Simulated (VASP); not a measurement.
All values below come from PBE GGA, VASP's PBE PAW potentials (set 64) (plane waves; VASP).

Input for VASP

**POSCAR**
```
Ir, (111) planes slid
19.9532250
  0.1360827636   0.0000000000   0.0000000000
 -0.0680413818   0.1178511243   0.0000000000
 -0.0595361903  -0.0343732404   1.0000000000
Ir
9
Cart
 -0.0000000340  -0.0000000196   0.0001000000
  0.0680414094   0.0392837233   0.1112110000
 -0.0000000469   0.0785674662   0.2223220000
  0.0000000828  -0.0000000330   0.3334330000
  0.0680413901   0.0392837100   0.4445440000
  0.0000000104   0.0785674185   0.5556560000
 -0.0000000640   0.0000000372   0.6667670000
 -0.0680413161   0.0392836622   0.7778780000
 -0.0000000088   0.0785674052   0.8889890000
```

**INCAR**
```
! general
SYSTEM =Ir, (111) planes slid
PREC   =Normal
ENCUT  =400   ! plane-wave cut-off (eV)
LREAL  =Auto
LASPH  =.True.   ! aspherical one-centre terms
SYMPREC=1E-4

! electronic loop
EDIFF  =1E-6   ! SCF stop (eV)
NELM   =100   ! most electronic steps
NELMIN =4
ALGO   =Normal
LMAXMIX=6

! smearing
ISMEAR =1
SIGMA  =0.1   ! width (eV)

! functional
GGA    =PE   ! PBE

! output
LWAVE  =.False.
LCHARG =.False.
LORBIT =11   ! lm-projected
LVHAR  =.True.
```

KPOINTS:
```
kpoints
0
Gamma
 14 14 2
0 0 0
```

POTCAR, in this order: Ir (PBE.64 set). Program: vasp_std. Read from the step before: WAVECAR.

Output of the run:

### OSZICAR
```
       N       E                     dE             d eps       ncg     rms          rms(c)
DAV:   1    -0.787372420173E+02   -0.78737E+02   -0.23323E+00 21664   0.939E+00    0.579E+00
DAV:   2    -0.119672675828E+03   -0.40935E+02   -0.21680E+02 21752   0.111E+02    0.668E+01
DAV:   3    -0.791552712767E+02    0.40517E+02   -0.66447E+01 20480   0.584E+01    0.169E+01
DAV:   4    -0.782026069777E+02    0.95266E+00   -0.22259E+01 17680   0.232E+01    0.415E+00
DAV:   5    -0.783221190202E+02   -0.11951E+00   -0.42316E+00 17088   0.983E+00    0.173E+00
DAV:   6    -0.783344315466E+02   -0.12313E-01   -0.33062E-01 15320   0.392E+00    0.109E+00
DAV:   7    -0.783234413400E+02    0.10990E-01   -0.77616E-02 17992   0.208E+00    0.672E-01
DAV:   8    -0.783235647958E+02   -0.12346E-03   -0.47913E-03 13440   0.388E-01    0.619E-01
DAV:   9    -0.783235970998E+02   -0.32304E-04   -0.72559E-04 17432   0.165E-01    0.560E-01
DAV:  10    -0.783236097805E+02   -0.12681E-04   -0.15449E-03 17816   0.311E-01    0.409E-01
DAV:  11    -0.783242106460E+02   -0.60087E-03   -0.29100E-03 18168   0.371E-01    0.358E-01
DAV:  12    -0.783238856828E+02    0.32496E-03   -0.41324E-04 15456   0.177E-01    0.297E-01
DAV:  13    -0.783235422778E+02    0.34341E-03   -0.32117E-04 20232   0.110E-01    0.216E-01
DAV:  14    -0.783234004172E+02    0.14186E-03   -0.11121E-04 18232   0.622E-02    0.178E-01
DAV:  15    -0.783232401936E+02    0.16022E-03   -0.20161E-04 20064   0.898E-02    0.118E-01
DAV:  16    -0.783231549067E+02    0.85287E-04   -0.21083E-04 18424   0.893E-02    0.496E-02
DAV:  17    -0.783231509306E+02    0.39761E-05   -0.23069E-05 14280   0.320E-02    0.396E-02
DAV:  18    -0.783231440141E+02    0.69165E-05   -0.82014E-06  9576   0.159E-02    0.269E-02
DAV:  19    -0.783231385737E+02    0.54404E-05   -0.31722E-05 12984   0.329E-02    0.545E-03
DAV:  20    -0.783231388741E+02   -0.30035E-06   -0.31667E-06  9272   0.999E-03
   1 F= -.78323139E+02 E0= -.78323510E+02  d E =0.111345E-02
```

**OUTCAR**
```
------------------------ aborting loop because EDIFF is reached ----------------------------------------
  FORCE on cell =-STRESS in cart. coord.  units (eV):
  Direction    XX          YY          ZZ          XY          YZ          ZX
  --------------------------------------------------------------------------------------
  Total        7.9949041      7.8134424     20.8097917      0.1571498      0.4239195      0.7342508
  in kB      100.5420398     98.2600197    261.6990612      1.9762785      5.3311119      9.2337659
  external PRESSURE =     153.5003735 kB  Pullay stress =       0.0000000 kB
  volume of cell :      127.40
      direct lattice vectors                 reciprocal lattice vectors
     2.715290000  0.000000000  0.000000000     0.368284787  0.212629332  0.029235032
    -1.357645000  2.351510000  0.000000000     0.000000000  0.425258664  0.014617518
    -1.187939000 -0.685857000 19.953225000     0.000000000  0.000000000  0.050117212
 POSITION                                       TOTAL-FORCE (eV/Angst)
 -----------------------------------------------------------------------------------
     -0.00000     -0.00000      0.00200         0.027107      0.015650      5.524829
      1.35765      0.78384      2.21902         0.065872      0.038031      0.059158
     -0.00000      1.56767      4.43604         0.031256      0.018045      0.169433
      0.00000     -0.00000      6.65306        -0.002632     -0.001520     -0.070189
      1.35765      0.78384      8.87009         0.000000      0.000000      0.000000
      0.00000      1.56767     11.08713         0.002632      0.001520      0.070189
     -0.00000      0.00000     13.30415        -0.031256     -0.018045     -0.169433
     -1.35764      0.78384     15.52117        -0.065872     -0.038031     -0.059158
     -0.00000      1.56767     17.73820        -0.027107     -0.015650     -5.524829
 -----------------------------------------------------------------------------------
    total drift:                               -0.000266     -0.000154      0.000612
  FREE ENERGIE OF THE ION-ELECTRON SYSTEM (eV)
  ---------------------------------------------------
  free  energy   TOTEN  =       -78.3231388741 eV

  energy  without entropy=      -78.3242523192  energy(sigma->0) =      -78.32351002

 total charge

# of ion       s       p       d       tot
------------------------------------------
    1        0.726   0.759   7.097   8.582
    2        0.678   0.738   6.991   8.407
    3        0.675   0.740   6.978   8.393
    4        0.674   0.741   6.978   8.392
    5        0.674   0.741   6.980   8.395
    6        0.674   0.741   6.978   8.392
    7        0.675   0.740   6.978   8.393
    8        0.678   0.738   6.991   8.407
    9        0.726   0.759   7.097   8.582
--------------------------------------------------
tot          6.179   6.697  63.068  75.944
```
(Selected blocks of OUTCAR.)

The cell is a supercell, built from Ir (fcc). VASP warned that the highest band is occupied, so more bands are needed.
